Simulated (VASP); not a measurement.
# ScSb2Rh (alpha-NaFeO2 type (invented)) (R-3m) in VASP: a series of runs

ScSb2Rh (alpha-NaFeO2 type (invented)) is run at these levels: PBE; tasks: single point, relaxation of cell and atoms.

Everything below comes from runs of VASP 6.6.1. Logs are shortened: lines on timing, memory, paths and dates and some standing lists are left out, and cuts for length are marked.

**1. The cell of the first run**

The structure is trigonal, space group R-3m (No. 166). The conventional cell has a = 4.176 Å, b = 4.176 Å, c = 17.470 Å, α = 90.00°, β = 90.00°, γ = 120.00°. Sc (site symmetry -3m) has 6 Sb at 2.94 Å and 6 Rh at 3.78 Å within 3.9 Å. Within 3.6 Å of Rh (site symmetry -3m) lie 6 Sb at 2.71 Å. Sb (site symmetry 3m) has 3 Rh at 2.71 Å and 3 Sc at 2.94 Å and 3 Sb at 3.45 Å within 3.6 Å.

**2. Single point, PBE**

The input, INCAR:

```
SYSTEM = ScSb2Rh
  PREC = Accurate
  ENCUT = 520
  EDIFF = 1E-6
  ISMEAR = 0
  SIGMA = 0.1
  LREAL = .FALSE.
  LASPH = .TRUE.
  NELM = 60
  ALGO = Normal
  ISIF = 2
  LWAVE = .FALSE.
  LCHARG = .FALSE.
  GGA = PE
  NBANDS = 26
```

The input, KPOINTS:

```
Automatic mesh
0
G
  6 6 6
  0 0 0
```

The input, POSCAR:

```
ScSb2Rh
1.0
    2.0880377899      1.2055291800      5.8231765745
   -2.0880377899      1.2055291800      5.8231765745
    0.0000000000     -2.4110583601      5.8231765745
Sc Rh Sb
1 1 2
Direct
    1.0000000000      0.0000000000      0.0000000000
    0.5000000000      0.5000000000      0.5000000000
    0.2371076751      0.2371076751      0.2371076751
    0.7628923249      0.7628923249      0.7628923249
```

Potentials or basis: VASP PAW PBE potentials, release 64 (Sc_sv, Rh_pv, Sb).

Launch:

```sh
cat potpaw_PBE.64/Sc_sv/POTCAR potpaw_PBE.64/Rh_pv/POTCAR potpaw_PBE.64/Sb/POTCAR > POTCAR
mpirun -np 1 vasp_std > vasp.out
```

OUTCAR:

```text
SYSTEM = ScSb2Rh
   PREC = Accurate
   ENCUT = 520
   EDIFF = 1E-6
   ISMEAR = 0
   LREAL = .FALSE.
   LASPH = .TRUE.
   NELM = 60
   ISIF = 2
   GGA = PE

 ion  position               nearest neighbor table
   1  0.000  0.000  0.000-   4 2.94   3 2.94   4 2.94   4 2.94   3 2.94   3 2.94
   2  0.500  0.500  0.500-   3 2.71   4 2.71   3 2.71   3 2.71   4 2.71   4 2.71
   3  0.237  0.237  0.237-   2 2.71   2 2.71   2 2.71   1 2.94   1 2.94   1 2.94   4 3.45   4 3.45
                             4 3.45
   4  0.763  0.763  0.763-   2 2.71   2 2.71   2 2.71   1 2.94   1 2.94   1 2.94   3 3.45   3 3.45
                             3 3.45

  LATTYP: Found a trigonal (rhomboedric) cell.
 ALAT       =     6.3025858053
 COS(alpha) =     0.7804824887

  Lattice vectors:

 A1 = (   2.0880377899,   1.2055291800,   5.8231765745)
 A2 = (  -2.0880377899,   1.2055291800,   5.8231765745)
 A3 = (   0.0000000000,  -2.4110583601,   5.8231765745)

Analysis of symmetry for initial positions (statically):
=====================================================================
 Subroutine PRICEL returns:
 Original cell was already a primitive cell.

 Routine SETGRP: Setting up the symmetry group for a
 trigonal (rhombohedral) supercell.

 Subroutine GETGRP returns: Found 12 space group operations
 (whereof 12 operations were pure point group operations)
 out of a pool of 12 trial point group operations.

The static configuration has the point symmetry D_3d.

Analysis of symmetry for dynamics (positions and initial velocities):
=====================================================================
 Subroutine PRICEL returns:
 Original cell was already a primitive cell.

 Routine SETGRP: Setting up the symmetry group for a
 trigonal (rhombohedral) supercell.

 Subroutine GETGRP returns: Found 12 space group operations
 (whereof 12 operations were pure point group operations)
 out of a pool of 12 trial point group operations.

The dynamic configuration has the point symmetry D_3d.

 Subroutine INISYM returns: Found 12 space group operations
 (whereof 12 operations are pure point group operations),
 and found     1 'primitive' translations

----------------------------------------------------------------------------------------

                                     Primitive cell

  volume of cell :      87.9483

  direct lattice vectors                    reciprocal lattice vectors
     2.088037790  1.205529180  5.823176574     0.239459268  0.138251873  0.057242525
    -2.088037790  1.205529180  5.823176574    -0.239459268  0.138251873  0.057242525
     0.000000000 -2.411058360  5.823176574     0.000000000 -0.276503745  0.057242525

  length of vectors
     6.302585805  6.302585805  6.302585805     0.282366832  0.282366832  0.282366832

  position of ions in fractional coordinates (direct lattice)
     0.000000000  0.000000000  0.000000000
     0.500000000  0.500000000  0.500000000
     0.237107675  0.237107675  0.237107675
     0.762892325  0.762892325  0.762892325

  ion indices of the primitive-cell ions
   primitive index   ion index
                 1           1
                 2           2
                 3           3
                 4           4

----------------------------------------------------------------------------------------

 KPOINTS: Automatic mesh

Automatic generation of k-mesh.
 Grid dimensions read from file:
 generate k-points for:    6    6    6

 Generating k-lattice:

  Cartesian coordinates                     Fractional coordinates (reciprocal lattice)
     0.039909878  0.023041979  0.009540421     0.166666667  0.000000000  0.000000000
    -0.039909878  0.023041979  0.009540421     0.000000000  0.166666667  0.000000000
     0.000000000 -0.046083958  0.009540421     0.000000000  0.000000000  0.166666667

  Length of vectors
     0.047061139  0.047061139  0.047061139

  Shift w.r.t. Gamma in fractional coordinates (k-lattice)
     0.000000000  0.000000000  0.000000000

 Subroutine IBZKPT returns following result:
 ===========================================

 Found     32 irreducible k-points:

 Following reciprocal coordinates:
            Coordinates               Weight
  0.000000  0.000000  0.000000      1.000000
  0.166667  0.000000 -0.000000      6.000000
  0.333333  0.000000  0.000000      6.000000
  0.500000 -0.000000 -0.000000      3.000000
  0.166667  0.166667  0.000000      6.000000
  0.333333  0.166667  0.000000     12.000000
[... 16 lines left out ...]
  0.500000  0.500000  0.166667      6.000000
 -0.333333  0.500000  0.166667     12.000000
 [... further k-points ...]
   k-points           NKPTS =     32   k-points in BZ     NKDIM =     32   number of bands    NBANDS=     26
   number of dos      NEDOS =    301   number of ions     NIONS =      4
   total plane-waves  NPLWV = 110592
   dimension x,y,z NGX =    48 NGY =   48 NGZ =   48
   dimension x,y,z NGXF=    96 NGYF=   96 NGZF=   96
   ions per type =               1   1   2
[... 37 lines left out ...]
   GGA     = PE    functional components
   LHFCALC =     F    Hartree Fock is set to
   AEXX    =    0.0000 exact exchange contribution
   IVDW    =     0    specifies the selected vdW correction
   LEPSILON=     F    determine dielectric tensor
   LRPA    =     F    only Hartree local field effects (RPA)
 non-spin polarized calculation
 Gauss-broadening in eV      SIGMA  =   0.10
  energy-cutoff  :      520.00
  volume of cell :       87.95
 maximum number of plane-waves:      2392
   NGX = 23   NGY = 23   NGZ = 23

 number of electron      36.0000003 magnetization

 Free energy of the ion-electron system (eV)
  ---------------------------------------------------
  ext. energy  EPLUGINS =         0.00000000
  ---------------------------------------------------
  free energy    TOTEN  =       -23.85756413 eV

  energy without entropy =      -23.85079578  energy(sigma->0) =      -23.85417995

 E-fermi :   8.4303     XC(G=0): -10.8280

 val. band max:        8.3575392358   @ k =  -0.3333   0.3333   0.3333
 cond. band min:       8.4564665848   @ k =   0.5000   0.3333   0.3333
 fundamental gap:      0.0989273489
 Fermi energy:         8.4303389607

 k-point     1 :       0.0000    0.0000    0.0000
  band No.  band energies     occupation
      1     -41.9256      2.00000
      2     -38.0317      2.00000
      3     -38.0317      2.00000
      4     -37.9462      2.00000
      5     -20.6541      2.00000
      6     -20.5302      2.00000
[... 18 lines left out ...]
     25      12.8964      0.00000
     26      13.0431      0.00000

 k-point     2 :       0.1667    0.0000   -0.0000
  band No.  band energies     occupation
      1     -41.9252      2.00000
      2     -38.0331      2.00000
      3     -38.0320      2.00000
      4     -37.9459      2.00000
      5     -20.6524      2.00000
      6     -20.5379      2.00000
[... 18 lines left out ...]
     25      11.6767      0.00000
     26      12.3352      0.00000

 k-point     3 :       0.3333    0.0000    0.0000
  band No.  band energies     occupation
      1     -41.9243      2.00000
      2     -38.0358      2.00000
      3     -38.0326      2.00000
      4     -37.9454      2.00000
      5     -20.6491      2.00000
      6     -20.5531      2.00000
[... 18 lines left out ...]
     25      11.2840      0.00000
     26      12.7580      0.00000

 k-point     4 :       0.5000   -0.0000   -0.0000
  band No.  band energies     occupation
      1     -41.9239      2.00000
      2     -38.0372      2.00000
      3     -38.0329      2.00000
      4     -37.9452      2.00000
      5     -20.6474      2.00000
      6     -20.5608      2.00000
[... 18 lines left out ...]
     25      11.6182      0.00000
     26      12.2655      0.00000
[... 496 lines left out ...]
      1     -41.9239      2.00000
      2     -38.0365      2.00000
      3     -38.0336      2.00000
      4     -37.9452      2.00000
      5     -20.6474      2.00000
      6     -20.5567      2.00000
[... 18 lines left out ...]
     25      12.8098      0.00000
     26      13.4267      0.00000

 k-point    23 :       0.5000    0.5000    0.1667
  band No.  band energies     occupation
      1     -41.9243      2.00000
      2     -38.0358      2.00000
      3     -38.0326      2.00000
      4     -37.9454      2.00000
      5     -20.6492      2.00000
      6     -20.5531      2.00000
[... 18 lines left out ...]
     25      12.2256      0.00000
     26      13.2297      0.00000

 k-point    24 :      -0.3333    0.5000    0.1667
  band No.  band energies     occupation
      1     -41.9239      2.00000
      2     -38.0365      2.00000
      3     -38.0336      2.00000
      4     -37.9452      2.00000
      5     -20.6474      2.00000
      6     -20.5567      2.00000
[... 18 lines left out ...]
     25      11.8742      0.00000
     26      12.4660      0.00000

 [... further k-points ...]

------------------------ aborting loop because EDIFF is reached ----------------------------------------

  FORCE on cell =-STRESS in cart. coord.  units (eV):
  Direction    XX          YY          ZZ          XY          YZ          ZX
  --------------------------------------------------------------------------------------
  -------------------------------------------------------------------------------------
  Total       -0.0445930     -0.0445930     -0.0324702      0.0000000      0.0000000      0.0000000
  in kB       -0.8123619     -0.8123619     -0.5915177      0.0000000      0.0000000      0.0000000
  external PRESSURE =      -0.7387472 kB  Pullay stress =       0.0000000 kB

 VOLUME and BASIS-vectors are now :
 -----------------------------------------------------------------------------
  energy-cutoff  :      520.00
  volume of cell :       87.95
      direct lattice vectors                 reciprocal lattice vectors
     2.088037790  1.205529180  5.823176574     0.239459268  0.138251873  0.057242525
    -2.088037790  1.205529180  5.823176574    -0.239459268  0.138251873  0.057242525
     0.000000000 -2.411058360  5.823176574     0.000000000 -0.276503745  0.057242525

 POSITION                                       TOTAL-FORCE (eV/Angst)
 -----------------------------------------------------------------------------------
      0.00000      0.00000      0.00000         0.000000      0.000000      0.000000
      0.00000     -0.00000      8.73476        -0.000000      0.000000      0.000000
      0.00000     -0.00000      4.14216        -0.000000      0.000000     -0.015531
      0.00000     -0.00000     13.32737        -0.000000     -0.000000      0.015531
 -----------------------------------------------------------------------------------
    total drift:                                0.000000     -0.000000     -0.000000

  FREE ENERGIE OF THE ION-ELECTRON SYSTEM (eV)
  ---------------------------------------------------
  free  energy   TOTEN  =       -23.8575641293 eV

  energy  without entropy=      -23.8507957758  energy(sigma->0) =      -23.85417995
```

It took 81 s on 1 thread of Intel Xeon 6975P-C (Granite Rapids), shared host; peak memory 0.36 GiB.

What came out:

| Quantity | Value |
| --- | --- |
| Free energy | -23.8576 eV |
| Pressure | -0.1 GPa |
| Largest force | 0.016 eV/Å |
| Band gap on the k mesh | zero (band 18 reaches 9.32 eV, above the bottom of band 19 at 8.36 eV) |

Forces on the atoms (eV/Å):
```
Sc   0.000  0.000  0.000
Rh   0.000  0.000  0.000
Sb   0.000  0.000 -0.016
Sb   0.000  0.000  0.016
```

Levels at points of the mesh, in eV from the Fermi level:
| k point | band 14 | band 15 | band 16 | band 17 | band 18 | band 19 | band 20 | band 21 | band 22 | band 23 |
| --- | --- | --- | --- | --- | --- | --- | --- | --- | --- | --- |
| (0.00, 0.00, 0.00) | -2.55 | -1.44 | -0.36 | -0.36 | 0.57 | 0.57 | 1.02 | 1.02 | 1.42 | 1.46 |
| (0.50, 0.00, 0.00) | -2.96 | -2.68 | -2.27 | -2.16 | -1.50 | 0.82 | 1.23 | 1.47 | 1.51 | 1.61 |
| (0.50, 0.50, 0.00) | -2.44 | -2.41 | -2.30 | -2.07 | -0.41 | 0.10 | 0.57 | 1.30 | 1.61 | 1.68 |
| (0.50, 0.50, 0.50) | -2.47 | -1.70 | -1.53 | -1.53 | -0.47 | 0.52 | 0.70 | 0.70 | 2.41 | 2.41 |

Caveat: spin-orbit coupling is left out, which moves the levels of the heavy elements.

**3. Single point, PBE**

This run uses another cell than the first one, of 24.58 Å³/atom, 1.118 times its volume.

The input, INCAR:

```
  PREC = Accurate
  ENCUT = 520
  EDIFF = 1E-6
  ISMEAR = 0
  SIGMA = 0.1
  LREAL = F
  LASPH = T
  NELM = 60
  ALGO = Normal
  ISIF = 2
  LWAVE = F
  LCHARG = F
  GGA = PE
  NBANDS = 26
```

The input, KPOINTS:

```
Automatic mesh
0
Gamma
  6 6 6
```

The input, POSCAR:

```
ScSb2Rh
1.0
    2.0559130000      1.1869820000      6.7145840000
   -2.0559130000      1.1869820000      6.7145840000
    0.0000000000     -2.3739640000      6.7145840000
Sc Rh Sb
1 1 2
Direct
    1.0000000000      0.0000000000      0.0000000000
    0.5000000000      0.5000000000      0.5000000000
    0.2500000000      0.2500000000      0.2500000000
    0.7500000000      0.7500000000      0.7500000000
```

Potentials or basis: VASP PAW PBE potentials, release 64 (Sc_sv, Rh_pv, Sb).

Launch:

```sh
cat potpaw_PBE.64/Sc_sv/POTCAR potpaw_PBE.64/Rh_pv/POTCAR potpaw_PBE.64/Sb/POTCAR > POTCAR
mpirun -np 1 vasp_std > vasp.out
```

Wall time 2.4 min (1 thread of Intel Xeon 6975P-C (Granite Rapids), shared host); peak memory 0.43 GiB.

The run converged. Its results:

| Property | Result |
| --- | --- |
| Free energy | -22.8754 eV |
| Pressure | -6.4 GPa |
| Largest force | 1.900 eV/Å |
| Band gap on the k mesh | zero (band 18 reaches 7.84 eV, above the bottom of band 19 at 6.61 eV) |

Forces on the atoms (eV/Å):
```
Sc   0.000  0.000  0.000
Rh   0.000  0.000  0.000
Sb   0.000  0.000 -1.900
Sb   0.000  0.000  1.900
```

Stress tensor (GPa, compression positive):
```
 -4.32   0.00   0.00
  0.00  -4.32   0.00
  0.00   0.00 -10.50
```

Levels at points of the mesh, in eV from the Fermi level:
```csv
k point,band 15,band 16,band 17,band 18,band 19,band 20,band 21,band 22
"(0.00, 0.00, 0.00)",-1.45,-0.34,-0.34,1.15,1.15,1.15,1.23,1.23
"(0.50, 0.00, 0.00)",-1.51,-1.51,-1.10,-0.79,0.84,0.86,1.09,1.91
"(0.50, 0.50, 0.00)",-1.11,-1.01,-1.00,-0.95,0.06,0.52,1.17,1.94
"(0.50, 0.50, 0.50)",-1.53,-1.14,-1.14,-0.70,1.13,1.13,1.62,2.37
```

Caveat: spin-orbit coupling is left out, which moves the levels of the heavy elements; forces of over 1 eV/Å act on the atoms, so gaps and moduli don't describe the material at rest.

**4. Relaxation of cell and atoms, PBE**

This run uses another cell than the first one, of 24.58 Å³/atom, 1.118 times its volume.

The input, INCAR:

```
SYSTEM = ScSb2Rh
PREC = Accurate
ENCUT = 600
EDIFF = 1E-6
ISMEAR = 0
SIGMA = 0.1
LREAL = .False.
LASPH = .True.
NELM = 100
ALGO = Normal
ISIF = 3
LWAVE = .False.
LCHARG = .False.
GGA = PE
IBRION = 2
NSW = 100
EDIFFG = -0.05
```

The input, KPOINTS:

```
regular mesh
0
Gamma
  6 6 6
  0 0 0
```

POSCAR is that of step 3.

Launch:

```sh
cat potpaw_PBE.64/Sc_sv/POTCAR potpaw_PBE.64/Rh_pv/POTCAR potpaw_PBE.64/Sb/POTCAR > POTCAR
mpirun -np 1 vasp_std > vasp.out
```

It took 13 min on 1 thread of Intel Xeon 6975P-C (Granite Rapids), shared host; peak memory 0.62 GiB.

Results (log left out):

```yaml
Free_energy: -23.8589 eV
Relaxed_volume: 22.01 Å³/atom
Relaxed_cell: a = 6.323 Å, b = 6.323 Å, c = 6.323 Å, α = 38.51°, β = 38.51°, γ = 38.51°
Space_group_after_relaxing_to_0.05_Å: R-3m (No. 166)
Energy_gained_by_relaxing: 245.9 meV/atom
Ionic_steps: 9
Pressure_after_relaxing: 0.0 GPa
Largest_force_after_relaxing: 0.039 eV/Å
Band_gap_on_the_k_mesh: zero (band 18 reaches 9.31 eV, above the bottom of band 19 at 8.36 eV)
```

Forces in eV/Å, atoms in the order of the input:
```
Sc   0.000  0.000  0.000
Rh   0.000  0.000  0.000
Sb   0.000  0.000  0.039
Sb   0.000  0.000 -0.039
```

Stress tensor (GPa, compression positive):
```
 0.06  0.00  0.00
 0.00  0.06  0.00
 0.00  0.00 -0.20
```

The path:
| step | energy change (eV) | largest force (eV/Å) | pressure (GPa) | volume (Å³) |
| --- | --- | --- | --- | --- |
| 1 | 0.0000 | 1.8997 | -6.39 | 98.31 |
| 2 | -0.5855 | 1.4872 | 4.35 | 84.96 |
| 3 | -0.5864 | 1.4452 | 5.08 | 84.38 |
| 4 | -0.9416 | 0.2022 | 2.91 | 85.72 |
| 5 | -0.9646 | 0.2654 | 2.44 | 86.15 |
| 6 | -0.9612 | 0.1315 | -2.63 | 90.56 |
| 7 | -0.9830 | 0.0608 | -0.12 | 88.21 |
| 8 | -0.9830 | 0.0644 | -0.06 | 88.17 |
| 9 | -0.9835 | 0.0392 | -0.03 | 88.05 |

Final structure:
```
Sc Rh Sb
1.0
     2.08515    1.20386    5.84621
    -2.08515    1.20386    5.84621
     0.00000   -2.40772    5.84621
Sc Rh Sb
1 1 2
Cartesian
  0.0000 0.0000 0.0000
  0.0000 0.0000 8.7693
  0.0000 0.0000 4.1528
  0.0000 0.0000 13.3858
```

Levels at points of the mesh, in eV from the Fermi level:
```csv
k point,band 15,band 16,band 17,band 18,band 19,band 20,band 21,band 22
"(0.00, 0.00, 0.00)",-1.46,-0.35,-0.35,0.58,0.58,1.01,1.01,1.42
"(0.50, 0.00, 0.00)",-2.67,-2.28,-2.17,-1.51,0.79,1.23,1.49,1.52
"(0.50, 0.50, 0.00)",-2.39,-2.31,-2.08,-0.44,0.10,0.56,1.29,1.61
"(0.50, 0.50, 0.50)",-1.72,-1.51,-1.51,-0.47,0.52,0.70,0.70,2.42
```

Caveat: spin-orbit coupling is left out, which moves the levels of the heavy elements; the relaxation stopped at a loose force limit of 0.05 eV/Å, so its end isn't a converged minimum.

**5. The runs side by side**

| task | cell | cutoff (eV) | gap on the mesh (eV) | pressure (GPa) | largest force (eV/Å) |
| --- | --- | --- | --- | --- | --- |
| single point | a = 6.303 Å, angles 38.7°, 4 atoms | 520 | none | -0.1 | 0.02 |
| single point | a = 7.122 Å, angles 33.6°, 4 atoms | 520 | none | -6.4 | 1.90 |
| relaxation of cell and atoms | relaxed from a = 7.122 Å, angles 33.6°, 4 atoms | 600 | none | 0.0 | 0.04 |

Alike in all rows: level PBE; potentials or basis VASP PAW PBE potentials, release 64 (Sc_sv, Rh_pv, Sb); no spin polarisation; k mesh 6 × 6 × 6; smearing gaussian 0.1 eV.

Caveats: spin-orbit coupling is left out, which moves the levels of the heavy elements; forces of over 1 eV/Å act on the atoms, so gaps and moduli don't describe the material at rest (some runs); the relaxation stopped at a loose force limit of 0.05 eV/Å, so its end isn't a converged minimum (some runs).

Total energies depend on the potentials used, so only differences within one code and one set of settings carry meaning.
